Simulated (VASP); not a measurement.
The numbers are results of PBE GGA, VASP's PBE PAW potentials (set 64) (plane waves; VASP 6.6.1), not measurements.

Input for VASP

POSCAR:
```
Mo3Si
1
    4.9036023282     0.0000000000    -0.0000000000
   -0.0000000000     4.9036023282     0.0000000000
    0.0000000000    -0.0000000000     4.9036023282
Si Mo
2 6
Direct
  0.5000000000   0.5000000000   0.5000000000
  0.0000000000   0.0000000000   0.0000000000
  0.2500000000   0.0000000000   0.5000000000
  0.5000000000   0.2500000000   0.0000000000
  0.5000000000   0.7500000000   0.0000000000
  0.7500000000   0.0000000000   0.5000000000
  0.0000000000   0.5000000000   0.7500000000
  0.0000000000   0.5000000000   0.2500000000
```

**INCAR**
```
SYSTEM  =  Mo3Si
PREC  =  Accurate; ENCUT  =  400; LREAL  =  F
LASPH  =  T; ICHARG  =  11
EDIFF  =  1E-7; NELM  =  100; ALGO  =  Normal
LMAXMIX  =  4
ISMEAR  =  0; SIGMA  =  0.05
GGA  =  PE
LWAVE  =  F; LCHARG  =  F; LORBIT  =  11
```

**KPOINTS**
```
k-points along high-symmetry lines
15
Line-mode
Reciprocal
  0.000000   0.000000   0.000000 ! GAMMA
  0.000000   0.500000   0.000000 ! X

  0.000000   0.500000   0.000000 ! X
  0.500000   0.500000   0.000000 ! M

  0.500000   0.500000   0.000000 ! M
  0.000000   0.000000   0.000000 ! GAMMA

  0.000000   0.000000   0.000000 ! GAMMA
  0.500000   0.500000   0.500000 ! R

  0.500000   0.500000   0.500000 ! R
  0.000000   0.500000   0.000000 ! X

  0.500000   0.500000   0.500000 ! R
  0.500000   0.500000   0.000000 ! M
```

POTCAR, in this order: Si Mo_sv (PBE.64 set). Program: vasp_std. Read from the step before: CHGCAR.

The run wrote:

OUTCAR:
```
 ion  position               nearest neighbor table
   1  0.500  0.500  0.500-   3 2.74   4 2.74   5 2.74   6 2.74   7 2.74   8 2.74   4 2.74   5 2.74
                             3 2.74   6 2.74   7 2.74   8 2.74
   2  0.000  0.000  0.000-   3 2.74   4 2.74   5 2.74   6 2.74   7 2.74   8 2.74   3 2.74   6 2.74
                             7 2.74   8 2.74   4 2.74   5 2.74
   3  0.250  0.000  0.500-   6 2.45   6 2.45   1 2.74   2 2.74   1 2.74   2 2.74   8 3.00   7 3.00
                             8 3.00   7 3.00   4 3.00   5 3.00   4 3.00   5 3.00
   4  0.500  0.250  0.000-   5 2.45   5 2.45   1 2.74   1 2.74   2 2.74   2 2.74   8 3.00   7 3.00
                             7 3.00   8 3.00   6 3.00   3 3.00   3 3.00   6 3.00
   5  0.500  0.750  0.000-   4 2.45   4 2.45   1 2.74   1 2.74   2 2.74   2 2.74   8 3.00   7 3.00
                             7 3.00   8 3.00   6 3.00   3 3.00   3 3.00   6 3.00
   6  0.750  0.000  0.500-   3 2.45   3 2.45   1 2.74   2 2.74   1 2.74   2 2.74   8 3.00   7 3.00
                             8 3.00   7 3.00   5 3.00   4 3.00   4 3.00   5 3.00
   7  0.000  0.500  0.750-   8 2.45   8 2.45   1 2.74   2 2.74   2 2.74   1 2.74   3 3.00   4 3.00
                             5 3.00   3 3.00   6 3.00   6 3.00   4 3.00   5 3.00
   8  0.000  0.500  0.250-   7 2.45   7 2.45   1 2.74   2 2.74   2 2.74   1 2.74   3 3.00   4 3.00
                             5 3.00   3 3.00   6 3.00   6 3.00   4 3.00   5 3.00
  LATTYP: Found a simple cubic cell.
 ALAT       =     4.9036023282
 Subroutine PRICEL returns:
 Original cell was already a primitive cell.
 Subroutine GETGRP returns: Found 48 space group operations
The static configuration has the point symmetry T_h .
 The point group associated with its full space group is O_h .
The dynamic configuration has the point symmetry T_h .
 Subroutine INISYM returns: Found 48 space group operations
   k-points           NKPTS =     90   k-points in BZ     NKDIM =     90   number of bands    NBANDS=     55
   number of dos      NEDOS =    301   number of ions     NIONS =      8
   total plane-waves  NPLWV =  32768
   dimension x,y,z NGX =    32 NGY =   32 NGZ =   32
   dimension x,y,z NGXF=    64 NGYF=   64 NGZF=   64
   ions per type =               2   6
   PREC   = accura    normal or accurate (medium, high low for compatibility)
   ISTART =      0    job   : 0-new  1-cont  2-samecut
   ICHARG =     11    charge: 1-file 2-atom 10-const
   ISPIN  =      1    spin polarized calculation?
   LNONCOLLINEAR =      F non collinear calculations
   LSORBIT =      F    spin-orbit coupling
   INIWAV =      1    electr: 0-lowe 1-rand  2-diag
   ENCUT  =  400.0 eV  29.40 Ry    5.42 a.u.   8.00  8.00  8.00*2*pi/ulx,y,z
   NELM   =    100;   NELMIN=  2; NELMDL= -5     # of ELM steps
   EDIFF  = 0.1E-06   stopping-criterion for ELM
   LREAL  =      F    real-space projection
   NLSPLINE    = F    spline interpolate recip. space projectors
   LMAXMIX     =    4 max onsite mixed and CHGCAR
   VOSKOWN=      0    Vosko Wilk Nusair interpolation
   EDIFFG = 0.1E-05   stopping-criterion for IOM
   NSW    =      0    number of steps for IOM
   NBLOCK =      1;   KBLOCK =      1    inner block; outer block
   IBRION =     -1    ionic relax: 0-MD 1-quasi-New 2-CG
   NFREE  =      0    steps in history (QN), initial steepest desc. (CG)
   ISIF   =      2    stress and relaxation
   ISYM   =      2    0-nonsym 1-usesym 2-fastsym
   TEIN   =    0.0    initial temperature
   TEBEG  =    0.0;   TEEND  =   0.0 temperature during run
   SMASS  =  -3.00    Nose mass-parameter (am)
   PSTRESS=    0.0 pullay stress
   NELECT =      92.0000    total number of electrons
   EFERMI =   0.00;   METHOD = LEGACY
   ISMEAR =     0;   SIGMA  =   0.05  broadening in eV -4-tet -1-fermi 0-gaus
   IALGO  =     38    algorithm
   LDIAG  =      T    sub-space diagonalisation (order eigenvalues)
   IMIX   =      4    mixing-type and parameters
     AMIX     =   0.40;   BMIX     =  1.00
     AMIX_MAG =   1.60;   BMIX_MAG =  1.00
     AMIN     =   0.10
   GGA     = PE    functional components
   VOSKOWN =     0    Vosko Wilk Nusair interpolation
   LHFCALC =     F    Hartree Fock is set to
   LHFONE  =     F    Hartree Fock one center treatment
   AEXX    =    0.0000 exact exchange contribution
   IVDW    =     0    specifies the selected vdW correction
   LEPSILON=     F    determine dielectric tensor
   LRPA    =     F    only Hartree local field effects (RPA)
  energy-cutoff  :      400.00
...
```

**OSZICAR**
```
       N       E                     dE             d eps       ncg     rms          rms(c)
DAV:   1     0.974383068308E+03    0.97438E+03   -0.50165E+04 10300   0.141E+03
DAV:   2    -0.352957983732E+02   -0.10097E+04   -0.98226E+03 10732   0.487E+02
DAV:   3    -0.781967407470E+02   -0.42901E+02   -0.41307E+02 12941   0.868E+01
DAV:   4    -0.791864832487E+02   -0.98974E+00   -0.97070E+00 12081   0.112E+01
DAV:   5    -0.792117078322E+02   -0.25225E-01   -0.25143E-01 12187   0.163E+00
DAV:   6    -0.792124432905E+02   -0.73546E-03   -0.73479E-03 12474   0.244E-01
DAV:   7    -0.792124671794E+02   -0.23889E-04   -0.23883E-04 11324   0.403E-02
DAV:   8    -0.792124682663E+02   -0.10869E-05   -0.10875E-05 11033   0.724E-03
DAV:   9    -0.792124683303E+02   -0.64034E-07   -0.64027E-07  8635   0.145E-03
   1 F= -.79212468E+02 E0= -.79210362E+02  d E =-.421264E-02
```

OUTCAR:
```
 val. band max:       12.5445414330   @ k =   0.2143   0.5000   0.0000

 cond. band min:      12.5616827607   @ k =   0.1429   0.5000   0.1429



 k-point     1 :       0.0000    0.0000    0.0000
  band No.  band energies     occupation
      1     -48.6461      2.00000
      2     -48.5350      2.00000
      3     -48.5350      2.00000
      4     -48.2141      2.00000
      5     -48.2141      2.00000
      6     -48.2141      2.00000
      7     -23.8567      2.00000
      8     -23.8567      2.00000
      9     -23.6591      2.00000
     10     -22.8842      2.00000
     11     -22.8842      2.00000
     12     -22.8842      2.00000
     13     -22.4022      2.00000
     14     -22.4022      2.00000
     15     -22.4022      2.00000
     16     -22.3756      2.00000
     17     -22.3756      2.00000
     18     -22.3756      2.00000
     19     -22.2510      2.00000
     20     -22.2510      2.00000
     21     -22.2510      2.00000
     22     -21.5149      2.00000
     23     -21.5149      2.00000
     24     -21.5149      2.00000
     25       2.1401      2.00000
     26       3.7428      2.00000
     27       7.3121      2.00000
     28       7.3121      2.00000
     29       7.3121      2.00000
     30       7.7480      2.00000
     31       7.7480      2.00000
     32       7.7480      2.00000
     33       8.0122      2.00000
     34       8.0122      2.00000
     35       8.4729      2.00000
     36       9.6369      2.00000
     37       9.6369      2.00000
     38       9.6369      2.00000
     39       9.6872      2.00000
     40      10.4874      2.00000
     41      10.4874      2.00000
     42      10.4874      2.00000
     43      11.0772      2.00000
     44      11.0772      2.00000
     45      13.8595      0.00000
     46      13.8595      0.00000
     47      13.8595      0.00000
     48      14.6246      0.00000
     49      14.9609      0.00000
     50      14.9633      0.00000
     51      15.2386      0.00000
     52      15.2512      0.00000
...
```

The density is held fixed in this step, so its total energy and stress have no physical meaning.

The compound is Mo3Si in the A15 structure. It was relaxed first. It is a metal in this calculation: the "val. band max" and "cond. band min" lines only split the sampled levels at the Fermi level and don't mark a band gap.
